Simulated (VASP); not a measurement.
Data:

```
AlMn
1.0
    0.00000     2.80800     2.80800
    2.80800     0.00000     2.80800
    2.80800     2.80800     0.00000
Mn Al
1 1
Direct
  0.00000   0.00000   0.00000
  0.50000   0.50000   0.50000
```
Starting moments (μB, in the order of the record's atoms Mn Al): 4.0 0.0.

Method: PBEsol GGA, VASP's PBE PAW potentials (set 64) (plane waves; VASP). Settings: 400 eV cut-off, 10×10×10 Γ-centred mesh, first-order Methfessel-Paxton smearing of 0.10 eV, potentials Mn_pv Al.

Energy and stress use the plane-wave basis of the starting cell. The moments were started parallel, and other spin orders were not tried in this run.

**Question.** The ions, cell shape and volume are relaxed. Give the cell that the relaxation ends in.

**Answer.** 
```
AlMn
1.0
    0.00000     2.46375     2.46375
    2.46375     0.00000     2.46375
    2.46375     2.46375     0.00000
Mn Al
1 1
Direct
  0.00000   0.00000   0.00000
  0.50000   0.50000   0.50000
```
Space group Fm-3m (225), at a tolerance of 0.03 Å. The cell ends with -2.38 μB, on the sites -2.51 0.08 μB. The overall sign is arbitrary without spin–orbit coupling: the flip from the starting moment has no physical meaning.

**Question.** How do energy and volume change from the first to the last step?

**Answer.** The energy (σ→0) changes by -448.1 meV/atom and the volume by -32.5 %, in 5 ionic steps.

```json
[
 {"step": "1", "E(σ→0) (eV)": "-11.9128", "max force (eV/Å)": "0.000", "pressure (GPa)": "-13.00", "volume (Å³)": "44.28"},
 {"step": "2", "E(σ→0) (eV)": "-12.6962", "max force (eV/Å)": "0.000", "pressure (GPa)": "-7.60", "volume (Å³)": "33.74"},
 {"step": "3", "E(σ→0) (eV)": "-12.8017", "max force (eV/Å)": "0.000", "pressure (GPa)": "-2.63", "volume (Å³)": "30.90"},
 {"step": "4", "E(σ→0) (eV)": "-12.8083", "max force (eV/Å)": "0.000", "pressure (GPa)": "0.74", "volume (Å³)": "29.65"},
 {"step": "5", "E(σ→0) (eV)": "-12.8091", "max force (eV/Å)": "0.000", "pressure (GPa)": "0.08", "volume (Å³)": "29.91"}
]
```

The structure was generated: MnAl was put into the rock salt type (Fm-3m), which need not be its known phase. This run relaxes it. Symmetry was kept, so distortions that lower it aren't found.
